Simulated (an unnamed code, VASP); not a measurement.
## C ((12,0) graphene nanotube) in two plane-wave programs

One calculation is typed for both programs; each brings its own data sets. How far apart do they land? The cell is taken from a series of runs on this material, whose earlier steps may have relaxed, scaled, displaced or heated it; both programs get it as it stands.

Calculated with the unnamed code; plane waves, with VASP 6.6.1 beside it; LDA.

## Step 1: Set-up

The cell holds 192 atoms: 192 C. Cell: a = 21.397 Å, b = 21.397 Å, c = 17.043 Å, α = 90.0°, β = 90.0°, γ = 90.0°. It derives from C (graphene). As first built, before any earlier steps moved the atoms or strained the cell (in the runner's words): graphene sheet (a = 2.46 A) rolled into an (12,0) tube of diameter 9.40 A, 4 periods; every coordinate displaced by a Gaussian of 0.02 A. Vacuum lies along a and b. The structure's axis is c.

## Step 2: unnamed code: single point, LDA

The unnamed code runs on its default PAW (the set named soft_2) files.

With cell and atoms fixed, the geometry can't cause a difference; cores, projectors, grids and the points listed under the comparison can.

input.yaml

```yaml
crystal:
  lattice:
    - [21.39651, 0.0, 0.0]
    - [0.0, 21.39651, 0.0]
    - [0.0, 0.0, 17.04338]
  atoms:
    - { symbol: C, position: [0.71807, 0.50077, 0.08408] }
    - { symbol: C, position: [0.71294, 0.55715, 0.04123] }
    - { symbol: C, position: [0.69015, 0.61017, 0.08435] }
    - { symbol: C, position: [0.65579, 0.65392, 0.04144] }
    - { symbol: C, position: [0.71335, 0.55734, 0.20761] }
    - { symbol: C, position: [0.6904, 0.60977, 0.1691] }
    - { symbol: C, position: [0.60857, 0.68938, 0.08546] }
    - { symbol: C, position: [0.5549, 0.71264, 0.04144] }
    - { symbol: C, position: [0.65605, 0.65558, 0.20863] }
    - { symbol: C, position: [0.61083, 0.69008, 0.16853] }
    - { symbol: C, position: [0.50116, 0.71929, 0.08382] }
    - { symbol: C, position: [0.44252, 0.71213, 0.04083] }
    - { symbol: C, position: [0.5552, 0.71179, 0.20856] }
    - { symbol: C, position: [0.50055, 0.72033, 0.16695] }
    - { symbol: C, position: [0.38953, 0.69001, 0.08067] }
    - { symbol: C, position: [0.34411, 0.65409, 0.04208] }
    - { symbol: C, position: [0.44523, 0.7135, 0.20902] }
    - { symbol: C, position: [0.38986, 0.68989, 0.16805] }
    - { symbol: C, position: [0.30929, 0.61041, 0.08275] }
    - { symbol: C, position: [0.28714, 0.55717, 0.04302] }
    - { symbol: C, position: [0.34539, 0.65476, 0.20775] }
    - { symbol: C, position: [0.31068, 0.61069, 0.16441] }
    - { symbol: C, position: [0.28098, 0.50216, 0.08339] }
    - { symbol: C, position: [0.28762, 0.44309, 0.04082] }
    - { symbol: C, position: [0.28803, 0.55681, 0.2084] }
    - { symbol: C, position: [0.28129, 0.5, 0.16671] }
    - { symbol: C, position: [0.31011, 0.3895, 0.08273] }
    - { symbol: C, position: [0.34484, 0.3447, 0.04253] }
    - { symbol: C, position: [0.28806, 0.44353, 0.20831] }
    - { symbol: C, position: [0.30819, 0.39023, 0.16534] }
[... 156 atom lines left out ...]
    - { symbol: C, position: [0.6911, 0.39012, 0.83227] }
    - { symbol: C, position: [0.71315, 0.443, 0.79115] }
    - { symbol: C, position: [0.65435, 0.34452, 0.95803] }
    - { symbol: C, position: [0.68991, 0.39113, 0.91753] }
    - { symbol: C, position: [0.71198, 0.44302, 0.95869] }
    - { symbol: C, position: [0.71997, 0.49963, 0.9179] }
kpoints:
  mp_grid: { grid: [1, 1, 1] }
hamiltonian:
  xc: lda
scf:
  occupations: { method: gaussian, width: 0.025 }
output:
  forces: true
  populations: intrinsic
  dos:
    method: { smearing: { sigma: 0.1 } }
    de: 0.1
    projected: { site_lists: { C: [C] } }
  eigenvalues: true
  write_density: true
  write_potential: true
  volumetric_format: npy
```

Run with:

```console
$ dft run input.yaml --threads 8 --pin off --max-ram 15872MiB --backend cpu --events-out ev --progress --plain --runs-dir out
```

Numbers of over 12 decimals in the logs are rounded to 6 here.

Output:

```text
Engine: dft, aarch64-unknown-linux-gnu
Pseudopotentials: kind: paw
Pseudopotential: C, paw, valence charge 4, recommended cutoff 420 eV (normal), C.paw
Functional definition: SPW92
  exchange = slater_x
  correlation = pw_c
Crystal: 192 atoms, lattice volume = 7802.641 Å³
Basis set: ecut = 420 eV, 152449 PW (Γ)
Bands: 576, of which v1, the nominal top of the filled ones, is band 384 counted from 1 (383 counted from 0)
Symmetry: 1 space group operations
Space group: P1 (ITA 1), of the structure as read, at distance tolerance 2.0e-4 Å
k-points: 1
Non-local potential: C, projectors of the file, l = 0: 2, l = 1: 2, l = 2: 1
PAW form: soft (Blöchl's): semilocal exchange-correlation on the pseudo side does not see the compensation charge
PAW frozen core: C, regenerated for the run's functional, and the local potential with it (the file was generated under x = pbe(κ = 0.804, μ = 0.219515), c = pbe(β = 0.066725))
PAW one-centre angular grid: C, 110 points (default); XC on 64 Gauss nodes
Initial density: superposition of atomic densities (neutral atoms: chi_scale 0, normalization atom), corrected by the library's trained network
Initial wavefunctions: pseudopotential atomic-orbital guess
Functional: x = slater, c = lda
SCF iter   1: F=—  HF=-46623.826686 eV  |F-HF|=—  |Δ(HF+E_count)|=         —  Δρ=3.08e-3  dr2=5.32e-1  ethr=1.77e-3  ⟨swp⟩=7.0  Hψ=2825  notcnv=0  defer=166
preconditioner: auto → LDOS  [insulator: Δε(μ)=0.024 eV  Ē_g=14.588 eV  σ=0.025 eV  W_gap=0.51  n_scr=818 (ndim 8)  ℏωp=11.6 eV  f_vac=0.742  D(μ)=71.25/eV (n_scr^D=274)  ε∞_Penn≈1.6  β→1.0]
SCF iter   2: F=—  HF=-46623.866939 eV  |F-HF|=—  |Δ(HF+E_count)|=   4.03e-2  Δρ=9.07e-4  dr2=8.69e-2  ethr=6.92e-5  ⟨swp⟩=2.0  Hψ=925  notcnv=0  defer=183
SCF iter   3: F=—  HF=-46623.854296 eV  |F-HF|=—  |Δ(HF+E_count)|=   1.26e-2  Δρ=3.46e-4  dr2=2.08e-2  ethr=1.13e-5  ⟨swp⟩=2.0  Hψ=755  notcnv=0  defer=183
SCF iter   4: F=—  HF=-46623.851848 eV  |F-HF|=—  |Δ(HF+E_count)|=   2.45e-3  Δρ=1.54e-4  dr2=3.84e-3  ethr=2.70e-6  ⟨swp⟩=2.0  Hψ=750  notcnv=0  defer=183
SCF iter   5: F=—  HF=-46623.852081 eV  |F-HF|=—  |Δ(HF+E_count)|=   2.33e-4  Δρ=1.04e-4  dr2=1.55e-3  ethr=4.99e-7  ⟨swp⟩=2.0  Hψ=684  notcnv=0  defer=183
SCF iter   6: F=—  HF=-46623.852106 eV  |F-HF|=—  |Δ(HF+E_count)|=   2.48e-5  Δρ=4.56e-5  dr2=4.58e-4  ethr=2.02e-7  ⟨swp⟩=2.0  Hψ=691  notcnv=0  defer=183
SCF iter   7: F=—  HF=-46623.852089 eV  |F-HF|=—  |Δ(HF+E_count)|=   1.66e-5  Δρ=3.46e-5  dr2=2.50e-4  ethr=5.96e-8  ⟨swp⟩=3.0  Hψ=750  notcnv=0  defer=183
SCF iter   8: F=—  HF=-46623.852092 eV  |F-HF|=—  |Δ(HF+E_count)|=   2.89e-6  Δρ=2.08e-5  dr2=1.11e-4  ethr=3.26e-8  ⟨swp⟩=2.0  Hψ=554  notcnv=0  defer=183
SCF iter   9: F=—  HF=-46623.852107 eV  |F-HF|=—  |Δ(HF+E_count)|=   1.46e-5  Δρ=1.17e-5  dr2=4.64e-5  ethr=1.45e-8  ⟨swp⟩=2.0  Hψ=605  notcnv=0  defer=183
SCF iter  10: F=—  HF=-46623.854674 eV  |F-HF|=—  |Δ(HF+E_count)|=   2.57e-3  Δρ=7.77e-6  dr2=2.37e-5  ethr=6.04e-9  ⟨swp⟩=2.0  Hψ=428  notcnv=0  defer=183
SCF iter  11: F=—  HF=-46623.854678 eV  |F-HF|=—  |Δ(HF+E_count)|=   4.58e-6  Δρ=5.45e-6  dr2=1.18e-5  ethr=3.09e-9  ⟨swp⟩=2.0  Hψ=409  notcnv=0  defer=183
SCF iter  12: F=—  HF=-46623.854681 eV  |F-HF|=—  |Δ(HF+E_count)|=   2.39e-6  Δρ=3.88e-6  dr2=5.15e-6  ethr=1.53e-9  ⟨swp⟩=2.0  Hψ=578  notcnv=0  defer=183
SCF iter  13: F=—  HF=-46623.854682 eV  |F-HF|=—  |Δ(HF+E_count)|=   1.24e-6  Δρ=2.63e-6  dr2=2.19e-6  ethr=6.71e-10  ⟨swp⟩=2.0  Hψ=622  notcnv=0  defer=183
SCF iter  14: F=—  HF=-46623.854683 eV  |F-HF|=—  |Δ(HF+E_count)|=   7.69e-7  Δρ=1.84e-6  dr2=9.42e-7  ethr=2.85e-10  ⟨swp⟩=2.0  Hψ=578  notcnv=0  defer=183
SCF iter  15: F=—  HF=-46623.854683 eV  |F-HF|=—  |Δ(HF+E_count)|=   4.72e-7  Δρ=1.20e-6  dr2=3.44e-7  ethr=1.23e-10  ⟨swp⟩=2.0  Hψ=686  notcnv=0  defer=183
SCF iter  16: F=—  HF=-46623.854683 eV  |F-HF|=—  |Δ(HF+E_count)|=   2.76e-7  Δρ=7.53e-7  dr2=1.18e-7  ethr=4.48e-11  ⟨swp⟩=2.0  Hψ=578  notcnv=0  defer=183
SCF iter  17: F=-46623.854684 eV  HF=-46623.854683 eV  |F-HF|=3.52e-8  |Δ(HF+E_count)|=   6.11e-8  Δρ=5.43e-7  dr2=5.70e-8  ethr=1.30e-11  ⟨swp⟩=42.0  Hψ=7528  notcnv=0
SCF 1 converged in 17 iterations: F = -46623.854684 eV  dr2 = 5.70e-8
  greatest PAW one-centre occupation: 0.685 electrons in one spin orbital (limit 2), on the C atom at site 115 (counted from 0), in its partial waves of l = 0
[...]
--- intrinsic populations: 192 sites ---
  site symbol       q [e]
     0      C      3.9965
     1      C      4.0002
     2      C      3.9956
     3      C      4.0009
     4      C      4.0015
     5      C      4.0016
     6      C      3.9970
     7      C      4.0022
     8      C      4.0029
     9      C      4.0022
    10      C      3.9959
    11      C      4.0002
    12      C      3.9956
    13      C      4.0033
    14      C      3.9994
    15      C      4.0004
    16      C      4.0032
    17      C      3.9957
    18      C      4.0027
    19      C      4.0035
    20      C      4.0047
    21      C      3.9960
    22      C      3.9988
    23      C      3.9985
[...]
184      C      3.9991
   185      C      4.0029
   186      C      3.9982
   187      C      4.0047
   188      C      3.9971
   189      C      3.9978
   190      C      4.0026
   191      C      4.0017
  spilling = -0.000000 (of n_electrons = 768.000000)
```

The job ended after 2.2 min (8 threads of Arm Neoverse V2, shared host; peak memory 9.3 GiB).

## Step 3: VASP: single point, LDA

The same cell, functional (in two slightly different forms), mesh and smearing now go to VASP, with its own data sets.

Lines of VASP's logs that name or quote its potential files are left out.

INCAR

```
SYSTEM = C
PREC = Accurate
ENCUT = 520
EDIFF = 1E-06
NELM = 120
ISMEAR = 0
SIGMA = 0.025
LREAL = Auto
ALGO = Normal
GGA = PW92
NBANDS = 518
LORBIT = 11
LWAVE = .FALSE.
LCHARG = .FALSE.
ISIF = 2
LASPH = .TRUE.
GGA_COMPAT = .FALSE.
```

POSCAR

```
C
1.0
   21.3965100000      0.0000000000      0.0000000000
    0.0000000000     21.3965100000      0.0000000000
    0.0000000000      0.0000000000     17.0433800000
C
192
Direct
    0.7180700000      0.5007700000      0.0840800000
    0.7129400000      0.5571500000      0.0412300000
    0.6901500000      0.6101700000      0.0843500000
    0.6557900000      0.6539200000      0.0414400000
    0.7133500000      0.5573400000      0.2076100000
    0.6904000000      0.6097700000      0.1691000000
    0.6085700000      0.6893800000      0.0854600000
    0.5549000000      0.7126400000      0.0414400000
    0.6560500000      0.6555800000      0.2086300000
    0.6108300000      0.6900800000      0.1685300000
    0.5011600000      0.7192900000      0.0838200000
    0.4425200000      0.7121300000      0.0408300000
    0.5552000000      0.7117900000      0.2085600000
    0.5005500000      0.7203300000      0.1669500000
    0.3895300000      0.6900100000      0.0806700000
    0.3441100000      0.6540900000      0.0420800000
    0.4452300000      0.7135000000      0.2090200000
    0.3898600000      0.6898900000      0.1680500000
    0.3092900000      0.6104100000      0.0827500000
    0.2871400000      0.5571700000      0.0430200000
    0.3453900000      0.6547600000      0.2077500000
    0.3106800000      0.6106900000      0.1644100000
    0.2809800000      0.5021600000      0.0833900000
    0.2876200000      0.4430900000      0.0408200000
    0.2880300000      0.5568100000      0.2084000000
    0.2812900000      0.5000000000      0.1667100000
    0.3101100000      0.3895000000      0.0827300000
    0.3448400000      0.3447000000      0.0425300000
    0.2880600000      0.4435300000      0.2083100000
    0.3081900000      0.3902300000      0.1653400000
[... 156 atom lines left out ...]
    0.6911000000      0.3901200000      0.8322700000
    0.7131500000      0.4430000000      0.7911500000
    0.6543500000      0.3445200000      0.9580300000
    0.6899100000      0.3911300000      0.9175300000
    0.7119800000      0.4430200000      0.9586900000
    0.7199700000      0.4996300000      0.9179000000
```

KPOINTS

```
Automatic mesh
0
Gamma
1 1 1
0 0 0
```

PAW data sets: C (LDA family, release 64).

Run with:

```console
$ export OMP_NUM_THREADS=3
$ mpirun -np 1 vasp_gam
```

Output:

```text
[banner, memory and clock lines left out]
running    1 mpi-ranks, on    1 nodes
[...]
Offloading initialized ...    1 GPUs detected
[...]
|                                                                             |
|               ----> ADVICE to this user running VASP <----                  |
|                                                                             |
|     You enforced a specific xc type in the INCAR file but a different       |
|     [... a line on the potential file left out ...]
|     I HOPE YOU KNOW WHAT YOU ARE DOING!                                     |
|                                                                             |

 LDA part: xc-table for (Slater(with rela. corr.)+PW92), standard interpolation
 POSCAR, INCAR and KPOINTS ok, starting setup
[...]
entering main loop
       N       E                     dE             d eps       ncg     rms          rms(c)
DAV:   1     0.899545628495E+04    0.89955E+04   -0.31909E+05  1108   0.120E+03
DAV:   2    -0.216244312449E+03   -0.92117E+04   -0.86436E+04  1640   0.284E+02
DAV:   3    -0.197782381575E+04   -0.17616E+04   -0.17517E+04  1304   0.137E+02
DAV:   4    -0.205755201677E+04   -0.79728E+02   -0.79237E+02  1280   0.372E+01
[...]
DAV:  26    -0.191536025818E+04   -0.41953E-05   -0.34547E-08   760   0.242E-04    0.145E-04
DAV:  27    -0.191536026292E+04   -0.47378E-05   -0.66524E-08   684   0.221E-04    0.101E-04
DAV:  28    -0.191536026319E+04   -0.27101E-06   -0.13219E-08   730   0.121E-04
   1 F= -.19153603E+04 E0= -.19153491E+04  d E =-.222327E-01
```

From OUTCAR (step 3):

```text
  FREE ENERGIE OF THE ION-ELECTRON SYSTEM (eV)
  ---------------------------------------------------
  free  energy   TOTEN  =     -1915.3602631906 eV

  energy  without entropy=    -1915.3380304792  energy(sigma->0) =    -1915.34914683
```

## Step 4: Side by side

Known differences besides the potentials themselves: the two LDA forms differ slightly; the cutoff is 420 eV in the unnamed code and 520 eV in VASP (PREC = Accurate, projectors in real space); VASP's log shows a relativistic correction to its local exchange, the unnamed code's none. Total energies have different zeros and are not compared.

Forces on 8 of the 192 atoms, those with the largest forces and the largest differences (eV/Å; atoms numbered as in POSCAR):

```
atom         unnamed x, y, z            VASP x, y, z
 C43  -0.821, -1.459, -0.065  -0.802, -1.448, -0.057
 C83    4.298, -0.003, 3.157    4.278, -0.014, 3.156
C112    2.618, 3.335, -1.468    2.608, 3.331, -1.461
C116    0.303, 5.012, -0.476    0.296, 4.993, -0.467
C119   -0.620, -4.293, 2.149   -0.626, -4.275, 2.143
C148   1.696, -3.204, -2.330   1.702, -3.189, -2.324
C150    2.611, -3.343, 0.755    2.615, -3.334, 0.755
C163     1.943, 3.551, 1.185     1.922, 3.532, 1.186
```

The forces differ by 7.7 meV/Å r.m.s., which is 0.6 % of the r.m.s. force of 1.199 eV/Å (both taken over all components). Where the cell holds vacuum, a pressure given here is an average over it and none of the material.

## Step 5: What came out

```json
{"r.m.s. force difference (single point, LDA)": "0.64 % of the r.m.s. force"}
```

**Reading.** The r.m.s. force difference is 0.64 % of the r.m.s. force (single point, LDA), within the 3 % picked in this series as the mark of a large difference. How closely two codes agree says nothing of how well the functional describes the real material.

[Lines on the potential files, build, host, timing and source positions are cut from VASP's logs without a mark.]

[Logs are printed without paths, hosts, clocks, repeated set-up lines and the standing remarks that a program may print on its own settings, such as how far it seeks lower states.]

[Hosts, paths, dates, database ids (printed as entryN), source tags and the programs' standing remarks are cut or masked in the printed files.]

[VASP runs that did not converge can be left out without a line of their own.]
